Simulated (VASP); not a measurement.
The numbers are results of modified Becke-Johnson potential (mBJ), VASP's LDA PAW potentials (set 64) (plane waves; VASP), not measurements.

Input for VASP

File KPOINTS_OPT:
```
k-points along high-symmetry lines
15
Line-mode
Reciprocal
  0.000000   0.000000   0.000000 ! GAMMA
  0.500000   0.500000   0.000000 ! S

  0.000000   0.000000   0.000000 ! GAMMA
  0.000000   0.000000   0.500000 ! Z

  0.000000   0.000000   0.000000 ! GAMMA
  0.500000   0.000000   0.000000 ! X

  0.000000   0.000000   0.000000 ! GAMMA
  0.000000   0.500000   0.000000 ! Y

  0.000000   0.000000   0.000000 ! GAMMA
  0.500000   0.000000   0.500000 ! U

  0.000000   0.000000   0.000000 ! GAMMA
  0.000000   0.500000   0.500000 ! T

  0.500000   0.500000   0.000000 ! S
  0.500000   0.500000   0.500000 ! R

  0.000000   0.000000   0.500000 ! Z
  0.500000   0.500000   0.500000 ! R
```

### KPOINTS
```
Automatic mesh
0
gamma
 5 7 7
```

POSCAR:
```
HgTe
1
    6.5600996391     0.0000000000     0.0000000000
    0.0000000000     4.5649998338     0.0000000000
    0.0000000000     0.0000000000     4.5101631641
Hg Te
2 2
Direct
  0.9987572891   0.0000000000   0.0000000000
  0.4987572891   0.5000000000   0.5000000000
  0.2512427109   0.0000000000   0.5000000000
  0.7512427109   0.5000000000   0.0000000000
```

**INCAR**
```
# general
SYSTEM  = HgTe
PREC    = Accurate
ENCUT   = 400
LREAL   = .False.
LASPH   = .True.

# electronic loop
EDIFF   = 1E-6
NELM    = 200
ALGO    = Normal
LMAXMIX = 6
LMIXTAU = .True.

# smearing
ISMEAR  = 0
SIGMA   = 0.05

# functional
METAGGA = MBJ

# ions
ISIF    = 0

# output
LWAVE   = .False.
LCHARG  = .False.
LORBIT  = 11
```

POTCAR, in this order: Hg Te (LDA.64 set). Program: vasp_std. Read from the step before: WAVECAR.

The run wrote:

OUTCAR:
```
 ion  position               nearest neighbor table
   1  0.999  0.000  0.000-   3 2.80   3 2.80   4 2.80   4 2.80
   2  0.499  0.500  0.500-   4 2.80   4 2.80   3 2.80   3 2.80
   3  0.251  0.000  0.500-   1 2.80   1 2.80   2 2.80   2 2.80
   4  0.751  0.500  0.000-   2 2.80   2 2.80   1 2.80   1 2.80
  LATTYP: Found a simple orthorhombic cell.
 ALAT       =     4.5101631641
 B/A-ratio  =     1.0121584669
 C/A-ratio  =     1.4545149256
 Subroutine PRICEL returns following result:
  LATTYP: Found a body centered orthorhombic cell.
 ALAT       =     4.5101631641
 B/A-ratio  =     1.0121584669
 C/A-ratio  =     1.4545149256
 Subroutine GETGRP returns: Found  4 space group operations
The static configuration has the point symmetry C_2v.
The dynamic configuration has the point symmetry C_2v.
 Subroutine INISYM returns: Found  4 space group operations
 Subroutine IBZKPT returns following result:
 Found     48 irreducible k-points:

 Following reciprocal coordinates:
            Coordinates               Weight
  0.000000  0.000000  0.000000      1.000000
  0.200000  0.000000  0.000000      2.000000
  0.400000  0.000000  0.000000      2.000000
  0.000000  0.142857  0.000000      2.000000
  0.200000  0.142857  0.000000      4.000000
  0.400000  0.142857  0.000000      4.000000
  0.000000  0.285714  0.000000      2.000000
  0.200000  0.285714  0.000000      4.000000
  0.400000  0.285714  0.000000      4.000000
  0.000000  0.428571  0.000000      2.000000
  0.200000  0.428571  0.000000      4.000000
  0.400000  0.428571  0.000000      4.000000
  0.000000  0.000000  0.142857      2.000000
  0.200000  0.000000  0.142857      4.000000
  0.400000  0.000000  0.142857      4.000000
  0.000000  0.142857  0.142857      4.000000
  0.200000  0.142857  0.142857      8.000000
  0.400000  0.142857  0.142857      8.000000
  0.000000  0.285714  0.142857      4.000000
  0.200000  0.285714  0.142857      8.000000
  0.400000  0.285714  0.142857      8.000000
  0.000000  0.428571  0.142857      4.000000
  0.200000  0.428571  0.142857      8.000000
  0.400000  0.428571  0.142857      8.000000
  0.000000  0.000000  0.285714      2.000000
  0.200000  0.000000  0.285714      4.000000
  0.400000  0.000000  0.285714      4.000000
  0.000000  0.142857  0.285714      4.000000
  0.200000  0.142857  0.285714      8.000000
  0.400000  0.142857  0.285714      8.000000
  0.000000  0.285714  0.285714      4.000000
  0.200000  0.285714  0.285714      8.000000
  0.400000  0.285714  0.285714      8.000000
  0.000000  0.428571  0.285714      4.000000
  0.200000  0.428571  0.285714      8.000000
  0.400000  0.428571  0.285714      8.000000
  0.000000  0.000000  0.428571      2.000000
  0.200000  0.000000  0.428571      4.000000
  0.400000  0.000000  0.428571      4.000000
  0.000000  0.142857  0.428571      4.000000
   k-points           NKPTS =     48   k-points in BZ     NKDIM =     48   number of bands    NBANDS=     22
   number of dos      NEDOS =    301   number of ions     NIONS =      4
   total plane-waves  NPLWV =  43200
   dimension x,y,z NGX =    48 NGY =   30 NGZ =   30
   dimension x,y,z NGXF=    96 NGYF=   60 NGZF=   60
   ions per type =               2   2
   PREC   = accura    normal or accurate (medium, high low for compatibility)
   ISTART =      1    job   : 0-new  1-cont  2-samecut
   ICHARG =      0    charge: 1-file 2-atom 10-const
   ISPIN  =      1    spin polarized calculation?
   LNONCOLLINEAR =      F non collinear calculations
   LSORBIT =      F    spin-orbit coupling
...
```

**OSZICAR**
```
       N       E                     dE             d eps       ncg     rms          rms(c)
DAV:   1    -0.783375366283E+03   -0.78338E+03   -0.41113E+00  2112   0.210E+01    0.839E+00
DAV:   2    -0.783188691822E+03    0.18667E+00   -0.17877E+00  2136   0.882E+00    0.467E+00
DAV:   3    -0.782891195918E+03    0.29750E+00   -0.29141E-01  2268   0.376E+00    0.381E+00
DAV:   4    -0.782122808367E+03    0.76839E+00   -0.14107E+00  2124   0.924E+00    0.396E+00
DAV:   5    -0.782381837940E+03   -0.25903E+00   -0.70236E-01  2112   0.713E+00    0.127E+00
DAV:   6    -0.782209546135E+03    0.17229E+00   -0.15123E-02  2208   0.985E-01    0.245E-01
DAV:   7    -0.782041319542E+03    0.16823E+00   -0.33271E-02  2136   0.101E+00    0.473E-01
DAV:   8    -0.782084033491E+03   -0.42714E-01   -0.13116E-02  2280   0.652E-01    0.109E-01
DAV:   9    -0.782041354479E+03    0.42679E-01   -0.25647E-03  2112   0.280E-01    0.129E-01
DAV:  10    -0.782083897358E+03   -0.42543E-01   -0.10936E-03  2208   0.245E-01    0.141E-01
DAV:  11    -0.782074901891E+03    0.89955E-02   -0.20309E-04  2172   0.126E-01    0.546E-02
DAV:  12    -0.782065834121E+03    0.90678E-02   -0.17894E-04  2202   0.956E-02    0.380E-02
DAV:  13    -0.782062741629E+03    0.30925E-02   -0.54836E-05  2154   0.500E-02    0.210E-02
DAV:  14    -0.782061127796E+03    0.16138E-02   -0.14441E-05  2364   0.246E-02    0.125E-02
DAV:  15    -0.782058649580E+03    0.24782E-02   -0.55492E-06  2032   0.168E-02    0.481E-03
DAV:  16    -0.782059435750E+03   -0.78617E-03   -0.18687E-06  1530   0.129E-02    0.240E-03
DAV:  17    -0.782059406321E+03    0.29429E-04   -0.32549E-07  1164   0.483E-03    0.145E-03
DAV:  18    -0.782059275536E+03    0.13078E-03   -0.15854E-07  1068   0.317E-03    0.139E-03
DAV:  19    -0.782059495268E+03   -0.21973E-03   -0.90413E-08  1056   0.198E-03    0.730E-04
DAV:  20    -0.782059441063E+03    0.54206E-04   -0.40546E-08  1056   0.155E-03    0.167E-03
DAV:  21    -0.782059574363E+03   -0.13330E-03   -0.69799E-09  1056   0.615E-04    0.781E-04
DAV:  22    -0.782059539076E+03    0.35287E-04   -0.37550E-09  1056   0.437E-04    0.978E-04
DAV:  23    -0.782059564113E+03   -0.25038E-04   -0.76567E-10  1056   0.144E-04    0.808E-04
DAV:  24    -0.782059612266E+03   -0.48153E-04   -0.63436E-10  1056   0.257E-04    0.407E-04
DAV:  25    -0.782059659719E+03   -0.47453E-04   -0.43443E-10  1056   0.160E-04    0.104E-04
DAV:  26    -0.782059675482E+03   -0.15763E-04   -0.11048E-10  1056   0.767E-05    0.585E-05
DAV:  27    -0.782059676515E+03   -0.10327E-05   -0.30965E-11  1056   0.356E-05    0.436E-05
DAV:  28    -0.782059674877E+03    0.16380E-05   -0.40361E-11  1056   0.500E-05    0.160E-05
DAV:  29    -0.782059673809E+03    0.10671E-05   -0.15844E-11  1056   0.293E-05    0.859E-06
DAV:  30    -0.782059672339E+03    0.14702E-05   -0.22898E-12  1056   0.172E-05    0.902E-06
DAV:  31    -0.782059671680E+03    0.65951E-06    0.38568E-13  1056   0.525E-06
   1 F= -.78205967E+03 E0= -.78205954E+03  d E =-.259738E-03
       N       E                     dE             ncg
       N       E                     dE             ncg
       N       E                     dE             ncg
```

File OUTCAR:
```
------------------------ aborting loop because EDIFF is reached ----------------------------------------
  volume of cell :      135.07
      direct lattice vectors                 reciprocal lattice vectors
     6.560099639  0.000000000  0.000000000     0.152436709  0.000000000  0.000000000
     0.000000000  4.564999834  0.000000000     0.000000000  0.219058058  0.000000000
     0.000000000  0.000000000  4.510163164     0.000000000  0.000000000  0.221721469
 POSITION                                       TOTAL-FORCE (eV/Angst)
 -----------------------------------------------------------------------------------
      6.55195      0.00000      0.00000         0.023382      0.000000      0.000000
      3.27190      2.28250      2.25508         0.023382     -0.000000      0.000000
      1.64818      0.00000      2.25508        -0.023382      0.000000      0.000000
      4.92823      2.28250      0.00000        -0.023382      0.000000      0.000000
 -----------------------------------------------------------------------------------
    total drift:                                0.126693     -0.000000      0.000000
  FREE ENERGIE OF THE ION-ELECTRON SYSTEM (eV)
  ---------------------------------------------------
  free  energy   TOTEN  =      -782.0596716798 eV

  energy  without entropy=     -782.0594119419  energy(sigma->0) =     -782.05954181

     CMBJ =    1.0000

     CMBJA=   -0.0120

     CMBJB=    1.0230

     CMBJE=    0.5000

    CMBJ =    1.2614

 total charge

# of ion       s       p       d       tot
------------------------------------------
    1        0.664   0.394   9.331  10.389
    2        0.664   0.394   9.331  10.389
    3        1.354   2.097   0.036   3.488
    4        1.354   2.097   0.036   3.488
--------------------------------------------------
tot          4.037   4.982  18.735  27.753
```
(Selected blocks of OUTCAR.)

OUTCAR:
```
 val. band max:        3.4397035124   @ k =   0.0000   0.0000   0.0000

 cond. band min:       3.4596030144   @ k =   0.0000   0.0000   0.0000


 Fermi energy:         3.4522461428

 k-point     1 :       0.0000    0.0000    0.0000
  band No.  band energies     occupation
      1      -8.3475      2.00000
      2      -7.6591      2.00000
      3      -3.9616      2.00000
      4      -3.9599      2.00000
      5      -3.9513      2.00000
      6      -3.6945      2.00000
      7      -3.6327      2.00000
      8      -3.6289      2.00000
      9      -3.4160      2.00000
     10      -3.4059      2.00000
     11      -3.3496      2.00000
     12      -2.9623      2.00000
     13      -1.7744      2.00000
     14       1.2751      2.00000
     15       1.3764      2.00000
     16       3.3297      1.99947
     17       3.3872      1.93414
     18       3.4397      1.27723
     19       3.4596      0.83516
     20       5.8439      0.00000
     21       6.6314      0.00000
     22       7.9827      0.00000

 k-point     2 :       0.2000    0.0000    0.0000
  band No.  band energies     occupation
      1      -8.2870      2.00000
      2      -7.7300      2.00000
      3      -3.9444      2.00000
      4      -3.9329      2.00000
      5      -3.9253      2.00000
      6      -3.7035      2.00000
      7      -3.6684      2.00000
      8      -3.6663      2.00000
      9      -3.4254      2.00000
     10      -3.4006      2.00000
     11      -3.3550      2.00000
     12      -3.1970      2.00000
     13      -1.2776      2.00000
     14       1.4354      2.00000
     15       1.5337      2.00000
     16       2.1177      2.00000
     17       3.1075      2.00000
     18       3.1694      2.00000
     19       4.6274      0.00000
     20       5.8551      0.00000
     21       6.7592      0.00000
     22       7.6737      0.00000

 k-point     3 :       0.4000    0.0000    0.0000
  band No.  band energies     occupation
      1      -8.1233      2.00000
...
```

mBJ is a potential without an energy functional, so only the levels count. Unless said otherwise, spin-orbit coupling is left out, though it shifts the bands of the heavy elements here.

The compound is HgTe in the zinc blende structure. This cell is a film held at an in-plane strain of +2 % and +0 %.
